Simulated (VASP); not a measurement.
Crystal: TaAlO3.

```
CELL_PARAMETERS angstrom
5.72616 -0.01840 0.00334
-1.43951 2.58074 -0.04778
0.00437 -0.14200 7.71623
ATOMIC_POSITIONS crystal
Ta 0.98561 0.99545 0.15078
Ta 0.48557 0.01297 0.13813
Al 0.31976 0.41186 0.55398
Al 0.87638 0.32425 0.54220
O 0.99479 0.05039 0.64219
O 0.47990 0.90171 0.63514
O 0.19314 0.62425 0.04065
O 0.64885 0.68968 0.00079
O 0.16598 0.56746 0.38438
O 0.73016 0.84026 0.40534
```

The cell was built by a generator and needn't be a form met in nature.

- Program: VASP 6.6.1
- Task: relaxation of cell and atoms
- Functional: PBE
- Potentials or basis: VASP PAW PBE potentials, release 64 (Ta_pv, Al, O)
- Cutoff: 520 eV
- k mesh: 7 × 7 × 3
- Occupations: gaussian, width 0.05 eV
- Spin: no spin polarisation

At the start: pressure 45.2 GPa; volume 11.38 Å³/atom.

Q: Where does the relaxation end?

A: Over 108 steps the energy falls by 1203.0 meV/atom and the volume is 11.16 Å³/atom (-1.9 %); space group Cm (No. 8, to 0.05 Å).

Step by step:
| step | energy change (eV) | largest force (eV/Å) | pressure (GPa) | volume (Å³) |
| --- | --- | --- | --- | --- |
| 1 | 0.0000 | 20.1750 | 45.17 | 113.79 |
| 4 | -0.3681 | 5.3683 | -28.61 | 150.47 |
| 7 | -10.1236 | 1.8511 | -9.29 | 118.32 |
| 10 | -10.6538 | 1.7154 | 3.88 | 111.65 |
| 13 | -10.9863 | 0.4874 | -1.63 | 113.15 |
| 16 | -11.0192 | 0.3527 | 0.55 | 112.12 |
| 19 | -11.0401 | 0.1713 | 0.06 | 112.27 |
| 22 | -11.0450 | 0.1840 | 0.13 | 112.48 |
| 25 | -11.0519 | 0.0819 | 0.18 | 112.58 |
| 28 | -11.0539 | 0.0602 | 0.07 | 112.80 |
| 31 | -11.0554 | 0.1171 | -0.37 | 113.19 |
| 34 | -11.0572 | 0.1397 | 0.46 | 113.20 |
| 37 | -11.0623 | 0.2233 | 0.23 | 114.29 |
| 40 | -11.0665 | 0.1722 | -0.68 | 115.39 |
| 43 | -11.0745 | 0.2224 | 0.18 | 116.04 |
| 46 | -11.0787 | 0.3169 | 0.61 | 116.30 |
| 49 | -11.1010 | 0.4769 | -1.26 | 118.75 |
| 52 | -11.1061 | 0.5599 | -2.03 | 119.99 |
| 55 | -11.1477 | 0.7201 | -2.25 | 121.88 |
| 58 | -11.2509 | 1.2750 | -2.18 | 125.35 |
| 61 | -11.4679 | 1.2550 | 4.26 | 122.05 |
| 64 | -11.6089 | 0.6874 | -1.40 | 124.04 |
| 67 | -11.7086 | 0.3364 | -0.07 | 122.56 |
| 70 | -11.7659 | 0.4530 | -1.33 | 121.29 |
| 73 | -11.8350 | 0.6449 | 1.87 | 116.22 |
| 76 | -11.8987 | 0.7191 | -0.74 | 112.75 |
| 79 | -11.9540 | 0.4902 | -0.66 | 112.26 |
| 82 | -12.0018 | 0.2294 | 0.18 | 110.80 |
| 85 | -12.0131 | 0.1768 | 0.31 | 110.39 |
| 88 | -12.0199 | 0.0786 | 0.02 | 110.57 |
| 91 | -12.0228 | 0.0826 | 0.19 | 110.74 |
| 94 | -12.0248 | 0.0600 | -0.22 | 111.12 |
| 97 | -12.0271 | 0.0498 | 0.04 | 111.36 |
| 100 | -12.0279 | 0.0611 | -0.04 | 111.51 |
| 103 | -12.0288 | 0.0425 | 0.06 | 111.60 |
| 106 | -12.0293 | 0.0382 | 0.01 | 111.60 |
| 108 | -12.0296 | 0.0291 | -0.01 | 111.58 |

Final structure:
```yaml
crystal:
  lattice:
    - [5.96950, 0.02314, -0.49491]
    - [-1.48095, 2.59010, 0.25405]
    - [-0.78602, 0.46941, 7.28972]
  atoms:
    - { symbol: Ta, position: [0.04176, 0.93971, 0.15917] }
    - { symbol: Ta, position: [0.54182, 0.93987, 0.15896] }
    - { symbol: Al, position: [0.27626, 0.45747, 0.59717] }
    - { symbol: Al, position: [0.77619, 0.45784, 0.59726] }
    - { symbol: O, position: [0.95181, 0.10651, 0.65236] }
    - { symbol: O, position: [0.45167, 0.10591, 0.65236] }
    - { symbol: O, position: [0.18248, 0.66013, 0.98977] }
    - { symbol: O, position: [0.68318, 0.66099, 0.98971] }
    - { symbol: O, position: [0.23785, 0.54536, 0.34841] }
    - { symbol: O, position: [0.73710, 0.54448, 0.34841] }
```

Timing: the PBE cell relaxation behind this (10 atoms in its input) took 36 min of wall time on 4 MPI ranks of Intel Xeon Platinum 8488C (Sapphire Rapids). Launch command: `mpirun -np 4 vasp_std > vasp.out`. The host was shared with other jobs, which can slow a run.
